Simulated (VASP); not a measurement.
These are PBEsol GGA, VASP's PBE PAW potentials (set 64) (plane waves; VASP) values and carry that method's errors.

VASP input:

File POSCAR:
```
TiO2
1
    4.5998400000     0.0000000000     0.0000000000
    0.0000000000     4.5998400000     0.0000000000
    0.0000000000     0.0000000000     2.9592100000
Ti O
2 4
Direct
  0.5032420000   0.5007170000  -0.0036300000
  0.0000510000   0.0027910000   0.5011720000
  0.6972060000   0.6976060000   0.4952650000
  0.3003060000   0.2970090000   0.5069020000
  0.8054900000   0.1982870000  -0.0081290000
  0.1937050000   0.8035900000   0.0084210000
```

**INCAR**
```
ALGO = Normal
EDIFF = 1E-6
ENCUT = 240
GGA = PS
ISIF = 2
ISMEAR = 0
LASPH = T
LCHARG = F
LMAXMIX = 4
LREAL = F
LWAVE = F
NELM = 100
PREC = Accurate
SIGMA = 0.01
SYSTEM = TiO2
```

### KPOINTS
```
Automatic mesh
0
Gamma
3 3 3
0 0 0
```

POTCAR, in this order: Ti_sv O (PBE.64 set). Program: vasp_std.

The cut-off of 240 eV is far too low for these potentials (the base run has 400 eV): energy and forces aren't converged in it, and the pressure is mostly Pulay error, not a property of TiO2. Such an error pulls relaxed volumes low.

**Question.** Predict the energy per atom (σ→0), pressure, largest force.

**Answer.** 
```yaml
energy per atom (σ→0): -9.657 eV/atom
pressure: -120.82 GPa
largest_force: 0.873 eV/Å
```

File OSZICAR:
```
...
DAV:   9    -0.579528123267E+02    0.11244E-01   -0.46790E-01  1036   0.666E+00    0.116E+00
DAV:  10    -0.579412165335E+02    0.11596E-01   -0.52318E-02   944   0.248E+00    0.382E-01
DAV:  11    -0.579417615823E+02   -0.54505E-03   -0.13621E-02  1092   0.794E-01    0.141E-01
DAV:  12    -0.579415768472E+02    0.18474E-03   -0.14686E-03  1072   0.291E-01    0.638E-02
DAV:  13    -0.579415527638E+02    0.24083E-04   -0.18213E-04  1056   0.145E-01    0.181E-02
DAV:  14    -0.579415480878E+02    0.46760E-05   -0.60340E-05  1056   0.592E-02    0.113E-02
DAV:  15    -0.579415484959E+02   -0.40807E-06   -0.80668E-06   912   0.210E-02
   1 F= -.57941548E+02 E0= -.57941548E+02  d E =-.218104E-55
```

The structure comes from a computed database's TiO2 entry; how it stands against other phases isn't given here. The cell was not relaxed at this level, atoms are displaced from their ideal sites. The k-mesh is coarse (spacing up to 0.71 per Å, 2π included), so the numbers may not be converged in it. The run is one of a series of settings (ENCUT = 240, KPOINTS 3×3×3 Γ-centred mesh against the base run), some of them coarse on purpose.
